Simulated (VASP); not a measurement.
Given:

```
CELL_PARAMETERS angstrom
      3.30781    -2.57478     0.00000
      3.30781     2.57478     0.00000
      0.00000     0.00000     5.17200
ATOMIC_POSITIONS crystal
  H  0.94148 0.05852 0.17903
  H  0.05852 0.94148 0.67903
  Cl 0.76946 0.23054 0.99097
  Cl 0.23054 0.76946 0.49097
```

These are HSE06 screened hybrid, VASP's PBE PAW potentials (set 64) (plane waves; VASP) values and carry that method's errors. Settings: 400 eV cut-off, 4×4×4 Γ-centred mesh, Gaussian smearing of 0.050 eV, potentials H Cl.

Without a dispersion term in the relaxation, distances and binding between the weakly bound layers, chains or molecules are unreliable, and so is what depends on them.

**Question.** Give the force on each atom (eV/Å).

**Answer.** 
| atom | Fx | Fy | Fz |
|---|---|---|---|
| H1 | 0.000 | 0.282 | -0.316 |
| H2 | 0.000 | -0.282 | -0.316 |
| Cl3 | 0.000 | -0.254 | 0.316 |
| Cl4 | 0.000 | 0.254 | 0.316 |

**Question.** Give the stress tensor in GPa (positive for a compressed cell).

**Answer.** 
```
-0.03   0.00   0.00
 0.00  -0.77   0.00
 0.00   0.00  -0.89
```
The pressure is its mean diagonal, -0.56 GPa.

The structure comes from a measured HCl entry (Cmc2_1) of the Crystallography Open Database, whose conditions weren't checked. It was relaxed first, which changed the volume by +11 %. The cell's shape comes from a PBE relaxation.
